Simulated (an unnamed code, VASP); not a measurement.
# Hf8H (H/Hf(0001)) in two plane-wave programs, part 2 of 3

Wanted: the spread between two codes on one cell, functional and k mesh. Of the first pair: The structure shown is the start of the unnamed-code relaxation below; VASP solves that cell, so the two are compared at the walk's first step.

VASP 6.6.1 and the unnamed code.

So far: The starting structure; the unnamed code: relaxation, PBE.

## Step 3: VASP: single point, PBE, start cell, pair 1

Level of this step: PBE; plane waves and PAW (Hf_pv, H) (VASP).

The same cell, functional, mesh and smearing now go to VASP, with its own data sets.

Lines of VASP's logs that name or quote its potential files are left out.

File INCAR:

```
SYSTEM = Hf8H
PREC = Accurate
ENCUT = 400
EDIFF = 1E-06
NELM = 120
ISMEAR = -1
SIGMA = 0.1
LREAL = .FALSE.
ALGO = Normal
GGA = PE
NBANDS = 100
LASPH = .TRUE.
LORBIT = 11
LWAVE = .FALSE.
LCHARG = .FALSE.
ISIF = 2
LDIPOL = .TRUE.
IDIPOL = 3
DIPOL = 0.5 0.5 0.503
LVHAR = .TRUE.
GGA_COMPAT = .FALSE.
NELMDL = -8
KPAR = 4
```

File POSCAR:

```
Hf8H
1.0
    6.4000000000      0.0000000000      0.0000000000
    3.2000000000      5.5425625842      0.0000000000
    0.0000000000      0.0000000000     26.5936251360
Hf H
16 2
Direct
    0.3333333208      0.3333333583      0.3384269709
    0.0000000000      0.0000000000      0.4336076763
    0.3333333208      0.3333333583      0.5328648474
    0.0000000000      0.0000000000      0.6223377187
    0.3333333472      0.8333333056      0.3384269709
    0.0000000263      0.4999999473      0.4336076763
    0.3333333472      0.8333333056      0.5328648474
    0.0000000263      0.4999999473      0.6223377187
    0.8333333208      0.3333333583      0.3384269709
    0.5000000000      0.0000000000      0.4336076763
    0.8333333208      0.3333333583      0.5328648474
    0.5000000000      0.0000000000      0.6223377187
    0.8333333472      0.8333333056      0.3384269709
    0.5000000264      0.4999999473      0.4336076763
    0.8333333472      0.8333333056      0.5328648474
    0.5000000264      0.4999999473      0.6223377187
    0.1666667055      0.1666665890      0.6615730240
    0.6666667055      0.1666665890      0.6615730240
```

File KPOINTS:

```
Automatic mesh
0
Gamma
6 6 1
0 0 0
```

Potentials, in the order of the species: Hf_pv and H (PBE family, release 64).

Run with:

```console
> mpirun -np 4 vasp_std
```

Numbers of over 12 decimals in the logs are rounded to 6 here.

The program printed:

```text
[banner, memory and clock lines left out]
running    4 mpi-ranks, on    1 nodes
 distrk:  each k-point on    1 cores,    4 groups
 distr:  one band on    1 cores,    1 groups

 POSCAR found type information on POSCAR HfH
 POSCAR found :  2 types and      18 ions
|                                                                             |
|               ----> ADVICE to this user running VASP <----                  |
|                                                                             |
|     You have a (more or less) 'large supercell' and for larger cells it     |
|     might be more efficient to use real-space projection operators.         |
|     Therefore, try LREAL= Auto in the INCAR file.                           |
|     Mind: For very accurate calculation, you might also keep the            |
|     reciprocal projection scheme (i.e. LREAL=.FALSE.).                      |
|                                                                             |

 LDA part: xc-table for (Slater+PW92), standard interpolation
 POSCAR, INCAR and KPOINTS ok, starting setup
 FFT: planning ... GRIDC
 FFT: planning ... GRID_SOFT
 FFT: planning ... GRID
 WAVECAR not read
 entering main loop
       N       E                     dE             d eps       ncg     rms          rms(c)
DAV:   1     0.669969190011E+03    0.66997E+03   -0.79214E+04  3456   0.111E+03
DAV:   2    -0.111552532643E+03   -0.78152E+03   -0.75690E+03  3076   0.293E+02
DAV:   3    -0.168568284849E+03   -0.57016E+02   -0.54342E+02  3168   0.570E+01
DAV:   4    -0.172660838855E+03   -0.40926E+01   -0.39467E+01  3728   0.128E+01
DAV:   5    -0.172818916574E+03   -0.15808E+00   -0.15468E+00  3536   0.230E+00
DAV:   6    -0.172830621563E+03   -0.11705E-01   -0.11533E-01  3656   0.525E-01
DAV:   7    -0.172831466333E+03   -0.84477E-03   -0.83435E-03  3528   0.121E-01
DAV:   8    -0.172831566543E+03   -0.10021E-03   -0.99047E-04  3640   0.296E-02    0.185E+02
DAV:   9    -0.205396959081E+03   -0.32565E+02   -0.19907E+02  3796   0.329E+01    0.100E+02
DAV:  10    -0.836904167578E+03   -0.63151E+03   -0.95472E+03  3728   0.106E+02    0.120E+02
DAV:  11    -0.253021960981E+03    0.58388E+03   -0.27876E+03  3904   0.924E+01    0.108E+02
DAV:  12    -0.198517159945E+03    0.54505E+02   -0.52689E+02  3304   0.423E+01    0.111E+02
DAV:  13    -0.199524057018E+03   -0.10069E+01   -0.80157E+01  3496   0.165E+01    0.955E+01
DAV:  14    -0.189519975664E+03    0.10004E+02   -0.92376E+00  3528   0.574E+00    0.874E+01
[...]
DAV:  54    -0.160179251602E+03    0.41292E-04   -0.14627E-04  3112   0.284E-02    0.552E-02
DAV:  55    -0.160179277982E+03   -0.26380E-04   -0.55663E-06  2376   0.520E-03    0.356E-02
DAV:  56    -0.160179294064E+03   -0.16081E-04   -0.29913E-06  2088   0.369E-03    0.218E-02
DAV:  57    -0.160179326104E+03   -0.32041E-04   -0.31163E-06  2000   0.379E-03    0.156E-02
DAV:  58    -0.160179333385E+03   -0.72804E-05   -0.78091E-07  1808   0.270E-03    0.109E-02
DAV:  59    -0.160179345775E+03   -0.12390E-04   -0.32619E-06  2256   0.344E-03    0.137E-02
DAV:  60    -0.160179347937E+03   -0.21630E-05   -0.35083E-07  1624   0.162E-03    0.115E-02
DAV:  61    -0.160179348711E+03   -0.77344E-06   -0.80098E-08  1536   0.792E-04
   1 F= -.16017935E+03 E0= -.15982818E+03  d E =-.702347E+00
```

OUTCAR, selected parts (step 3):

```text
ion  position               nearest neighbor table
   1  0.333  0.333  0.338-   6 3.13  14 3.13  10 3.13  13 3.20   5 3.20   9 3.20   9 3.20   5 3.20
                            13 3.20
   2  0.000  0.000  0.434-   5 3.13  13 3.13   9 3.13   6 3.20  14 3.20  10 3.20  10 3.20   6 3.20
                            14 3.20   7 3.22  15 3.22  11 3.22
   3  0.333  0.333  0.533-   8 3.01  16 3.01  12 3.01  15 3.20   7 3.20  11 3.20  11 3.20   7 3.20
                            15 3.20   6 3.22  14 3.22  10 3.22
   4  0.000  0.000  0.622-  17 2.12  18 2.12   7 3.01  15 3.01  11 3.01   8 3.20  16 3.20  12 3.20
                            12 3.20   8 3.20  16 3.20
   5  0.333  0.833  0.338-  10 3.13   2 3.13  14 3.13   9 3.20   1 3.20  13 3.20  13 3.20   1 3.20
                             9 3.20
   6  0.000  0.500  0.434-   9 3.13   1 3.13  13 3.13   2 3.20  10 3.20  14 3.20  14 3.20  10 3.20
                             2 3.20  11 3.22   3 3.22  15 3.22
   7  0.333  0.833  0.533-  12 3.01   4 3.01  16 3.01  11 3.20   3 3.20  15 3.20  15 3.20   3 3.20
                            11 3.20  10 3.22   2 3.22  14 3.22
   8  0.000  0.500  0.622-  17 2.12  11 3.01   3 3.01  15 3.01   4 3.20  12 3.20  16 3.20  16 3.20
                            12 3.20   4 3.20
   9  0.833  0.333  0.338-  14 3.13   6 3.13   2 3.13   5 3.20  13 3.20   1 3.20   1 3.20  13 3.20
                             5 3.20
  10  0.500  0.000  0.434-   5 3.13  13 3.13   1 3.13   6 3.20  14 3.20   2 3.20   2 3.20  14 3.20
                             6 3.20   7 3.22  15 3.22   3 3.22
  11  0.833  0.333  0.533-  16 3.01   8 3.01   4 3.01   7 3.20  15 3.20   3 3.20   3 3.20  15 3.20
                             7 3.20  14 3.22   6 3.22   2 3.22
  12  0.500  0.000  0.622-  17 2.12  18 2.12   7 3.01  15 3.01   3 3.01   8 3.20  16 3.20   4 3.20
                             4 3.20  16 3.20   8 3.20
  13  0.833  0.833  0.338-  10 3.13   2 3.13   6 3.13   1 3.20   9 3.20   5 3.20   5 3.20   9 3.20
                             1 3.20
  14  0.500  0.500  0.434-   9 3.13   1 3.13   5 3.13   2 3.20  10 3.20   6 3.20   6 3.20  10 3.20
                             2 3.20  11 3.22   3 3.22   7 3.22
  15  0.833  0.833  0.533-  12 3.01   4 3.01   8 3.01   3 3.20  11 3.20   7 3.20   7 3.20  11 3.20
                             3 3.20  10 3.22   2 3.22   6 3.22
  16  0.500  0.500  0.622-  18 2.12  11 3.01   3 3.01   7 3.01   4 3.20  12 3.20   8 3.20   8 3.20
                            12 3.20   4 3.20
  17  0.167  0.167  0.662-   4 2.12  12 2.12   8 2.12
  18  0.667  0.167  0.662-   4 2.12  12 2.12  16 2.12

  LATTYP: Found a hexagonal cell.
 ALAT       =     6.4000000000
 C/A-ratio  =     4.1552539275

 Subroutine GETGRP returns: Found  2 space group operations
 (whereof  2 operations were pure point group operations)

The static configuration has the point symmetry C_1h.

 Found     13 irreducible k-points:

   k-points           NKPTS =     13   k-points in BZ     NKDIM =     13   number of bands    NBANDS=    100

   dimension x,y,z NGX =    42 NGY =   42 NGZ =  180
   dimension x,y,z NGXF=    84 NGYF=   84 NGZF=  360

   ENCUT  =  400.0 eV  29.40 Ry    5.42 a.u.  10.44 10.44 43.37*2*pi/ulx,y,z

   NELECT =     162.0000    total number of electrons

 k-points in reciprocal lattice and weights: Automatic mesh
   0.00000000  0.00000000  0.00000000       0.028
   0.16666667  0.00000000  0.00000000       0.111
   0.00000000  0.16666667  0.00000000       0.056
   0.33333333 -0.00000000  0.00000000       0.111
   0.00000000  0.33333333  0.00000000       0.056
   0.50000000  0.00000000  0.00000000       0.056
   0.00000000  0.50000000  0.00000000       0.028
   0.33333333  0.16666667  0.00000000       0.056
   0.16666667  0.33333333  0.00000000       0.111
   0.50000000  0.16666667  0.00000000       0.111
   0.33333333  0.50000000  0.00000000       0.111
  -0.16666667  0.33333333  0.00000000       0.111
  -0.33333333  0.33333333  0.00000000       0.056

 dipolmoment           0.000000      0.000000     -0.044947 electrons x Angstroem

 average (electrostatic) potential at core
       1 -43.3494       2 -42.9590       3 -42.8129       4 -43.1446       5 -43.3476
       6 -42.9324       7 -42.7837       8 -43.1633       9 -43.3494      10 -42.9590
      11 -42.8129      12 -43.1446      13 -43.3476      14 -42.9324      15 -42.7837
      16 -43.1633      17 -37.3243      18 -37.3243

 E-fermi :  -0.6477

 k-point     1 :       0.0000    0.0000    0.0000
  band No.  band energies     occupation
    ...
     74      -1.5375      1.99973
     75      -1.4421      1.99929
     76      -0.8421      1.74959
     77      -0.5980      0.75631
     78      -0.5379      0.50011
     79      -0.3658      0.11260
     80      -0.3572      0.10379
     81      -0.1921      0.02079
     82      -0.1261      0.01080
     83       0.0507      0.00185
    ...

 k-point     2 :       0.1667    0.0000    0.0000
  band No.  band energies     occupation
    ...
     74      -1.4907      1.99956
     75      -1.3440      1.99811
     76      -0.9289      1.88656
     77      -0.6453      0.98781
     78      -0.5545      0.56503
     79      -0.4674      0.28288
     80      -0.4289      0.20154
     81      -0.3224      0.07439
     82      -0.2784      0.04857
     83      -0.0531      0.00522
    ...

 k-point     3 :       0.0000    0.1667    0.0000
  band No.  band energies     occupation
    ...
     74      -1.4806      1.99952
     75      -1.3606      1.99840
     76      -0.9265      1.88397
     77      -0.6380      0.95155
     78      -0.5629      0.59933
     79      -0.4621      0.27014
     80      -0.4210      0.18777
     81      -0.3513      0.09809
     82      -0.2663      0.04315
     83      -0.0502      0.00507
    ...

  Total       -6.2839072     -6.1719882     -6.3250527      0.0000000      0.0320273      0.0000000
  in kB      -10.6726488    -10.4825646    -10.7425309      0.0000000      0.0543956      0.0000000
  external PRESSURE =     -10.6325814 kB  Pullay stress =       0.0000000 kB

  energy-cutoff  :      400.00
  volume of cell :      943.34
      direct lattice vectors                 reciprocal lattice vectors
     6.400000000  0.000000000  0.000000000     0.156250000 -0.090210980  0.000000000
     3.200000000  5.542562584  0.000000000     0.000000000  0.180421959  0.000000000
     0.000000000  0.000000000 26.593625136     0.000000000  0.000000000  0.037602997

 POSITION                                       TOTAL-FORCE (eV/Angst)
 -----------------------------------------------------------------------------------
      3.20000      1.84752      9.00000         0.000000      0.011370      0.705285
      0.00000      0.00000     11.53120        -0.000000     -0.011209     -0.688756
      3.20000      1.84752     14.17081         0.000000     -0.009944      0.048193
      0.00000      0.00000     16.55022         0.000000      0.010086      0.194860
      4.80000      4.61880      9.00000         0.000000     -0.011996      0.697358
      1.60000      2.77128     11.53120        -0.000000      0.010793     -0.709709
      4.80000      4.61880     14.17081        -0.000000      0.012203     -0.266066
      1.60000      2.77128     16.55022        -0.000000     -0.025244     -0.028145
      6.40000      1.84752      9.00000         0.000000      0.011370      0.705285
      3.20000      0.00000     11.53120        -0.000000     -0.011209     -0.688756
      6.40000      1.84752     14.17081         0.000000     -0.009944      0.048193
      3.20000      0.00000     16.55022         0.000000      0.010086      0.194860
      8.00000      4.61880      9.00000         0.000000     -0.011996      0.697358
      4.80000      2.77128     11.53120        -0.000000      0.010793     -0.709709
      8.00000      4.61880     14.17081        -0.000000      0.012203     -0.266066
      4.80000      2.77128     16.55022        -0.000000     -0.025244     -0.028145
      1.60000      0.92376     17.59363        -0.000000      0.013942      0.046978
      4.80000      0.92376     17.59363        -0.000000      0.013942      0.046978
 -----------------------------------------------------------------------------------
    total drift:                                0.000000     -0.000011     -0.002182

  FREE ENERGIE OF THE ION-ELECTRON SYSTEM (eV)
  ---------------------------------------------------
  free  energy   TOTEN  =      -160.1793487109 eV

  energy  without entropy=     -159.4770014394  energy(sigma->0) =     -159.82817508

 vacuum level on the upper side and lower side of the slab         3.498         3.728

 total charge
# of ion       s       p       d       tot
------------------------------------------
    1        0.409   6.263   1.482   8.154
    2        0.388   6.377   1.515   8.280
    3        0.394   6.404   1.552   8.350
    4        0.388   6.377   1.523   8.288
    5        0.409   6.262   1.484   8.154
    6        0.387   6.379   1.515   8.282
    7        0.397   6.398   1.559   8.355
    8        0.402   6.331   1.523   8.256
    9        0.409   6.263   1.482   8.154
   10        0.388   6.377   1.515   8.280
   11        0.394   6.404   1.552   8.350
   12        0.388   6.377   1.523   8.288
   13        0.409   6.262   1.484   8.154
   14        0.387   6.379   1.515   8.282
   15        0.397   6.398   1.559   8.355
   16        0.402   6.331   1.523   8.256
   17        0.549   0.008   0.000   0.557
   18        0.549   0.008   0.000   0.557
--------------------------------------------------
tot          7.448 101.598  24.305 133.351

[... 3 further parts left out ...]
```

## Step 4: Differences

Known differences besides the potentials themselves: the data sets hold 418 valence electrons in the unnamed code (on its default PAW (the set named soft_2) files) and 162 in VASP; the cutoff is 420 eV in the unnamed code and 400 eV in VASP. Total energies have different zeros and are not compared.

Forces on 10 of the 18 atoms, those with the largest forces and the largest differences (eV/Å; atoms numbered as in POSCAR):

```
atom        unnamed x, y, z           VASP x, y, z
 Hf1    0.000, 0.011, 0.668    0.000, 0.011, 0.705
 Hf5   0.000, -0.012, 0.661   0.000, -0.012, 0.697
 Hf6   0.000, 0.010, -0.691   0.000, 0.011, -0.710
 Hf8   0.000, -0.017, 0.014  0.000, -0.025, -0.028
 Hf9    0.000, 0.011, 0.668    0.000, 0.011, 0.705
Hf10  0.000, -0.011, -0.671  0.000, -0.011, -0.689
Hf12    0.000, 0.002, 0.233    0.000, 0.010, 0.195
Hf13   0.000, -0.012, 0.661   0.000, -0.012, 0.697
Hf14   0.000, 0.010, -0.691   0.000, 0.011, -0.710
Hf16   0.000, -0.017, 0.014  0.000, -0.025, -0.028
```

The forces differ by 17 meV/Å r.m.s., which is 6.2 % of the r.m.s. force of 0.277 eV/Å (both taken over all components). Where the cell holds vacuum, a pressure given here is an average over it and none of the material.

## Step 5: unnamed code: relaxation, PBE

This run makes the geometry at which the two programs are then compared.

The structure compared here is the end of the unnamed-code relaxation.

This is the run of step 2 again, met here at its other cell.

(Part 2 of 3 ends here.)

[Lines on the potential files, build, host, timing and source positions are cut from VASP's logs without a mark.]

[Logs are printed without paths, hosts, clocks, repeated set-up lines and the standing remarks that a program may print on its own settings, such as how far it seeks lower states.]

[Hosts, paths, dates, database ids (printed as entryN), source tags and the programs' standing remarks are cut or masked in the printed files.]

[VASP runs that did not converge can be left out without a line of their own.]
